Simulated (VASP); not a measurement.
# CsRe: band structure with PBE

The system is CsRe.

```xyz
2
Lattice="0.0000 3.4223 3.4223 3.4223 0.0000 3.4223 3.4223 3.4223 0.0000" Properties=species:S:1:pos:R:3 pbc="T T T"
Cs    1.7112    1.7112    1.7112
Re    3.4223    3.4223    3.4223
```

The cell was built by a generator and needn't be a form met in nature.

| Item | Value |
| --- | --- |
| Program | VASP 6.6.1 |
| Task | band structure |
| Functional | PBE |
| Potentials or basis | VASP PAW PBE potentials, release 64 (Cs_sv, Re) |
| Cutoff | 600 eV |
| k mesh | 7 × 7 × 7 |
| Occupations | fermi-dirac, width 0.05 eV |
| Spin | no spin polarisation |
| Further INCAR settings | ALGO = Fast; EDIFF = 1e-07; NBANDS = 15 |

```
Pressure                : -0.8 GPa
Band gap along the path : none (metal or under the smearing width)
```

Levels at the corners of the path, in eV from the Fermi level:
```
point  band 6  band 7  band 8  band 9  band 10  band 11
    Γ   -0.62   -0.62    0.48    0.48     0.48     3.40
    X   -0.99   -0.18   -0.18   -0.13     0.89     1.99
    X   -0.99   -0.18   -0.18   -0.13     0.89     1.99
    W   -0.92   -0.41   -0.07    0.29     0.55     3.01
    W   -0.92   -0.41   -0.07    0.29     0.55     3.01
    K   -0.77   -0.48   -0.04    0.13     0.58     2.52
    K   -0.77   -0.48   -0.04    0.13     0.58     2.52
    Γ   -0.62   -0.62    0.48    0.48     0.48     3.40
    Γ   -0.62   -0.62    0.48    0.48     0.48     3.40
    L   -0.50   -0.50   -0.50    0.04     0.04     2.80
    L   -0.50   -0.50   -0.50    0.04     0.04     2.80
    U   -0.77   -0.48   -0.04    0.13     0.58     2.52
    U   -0.77   -0.48   -0.04    0.13     0.58     2.52
    W   -0.92   -0.41   -0.07    0.29     0.55     3.01
    W   -0.92   -0.41   -0.07    0.29     0.55     3.01
    L   -0.50   -0.50   -0.50    0.04     0.04     2.80
    L   -0.50   -0.50   -0.50    0.04     0.04     2.80
    K   -0.77   -0.48   -0.04    0.13     0.58     2.52
    U   -0.77   -0.48   -0.04    0.13     0.58     2.52
    X   -0.99   -0.18   -0.18   -0.13     0.89     1.99
```

Wall time 2.9 min on 1 thread of Intel(R) Xeon(R) Platinum 8488C (Sapphire Rapids) (shared host), peak memory 0.27 GiB.

Caveat: spin-orbit coupling is left out, which moves the levels of the heavy elements.
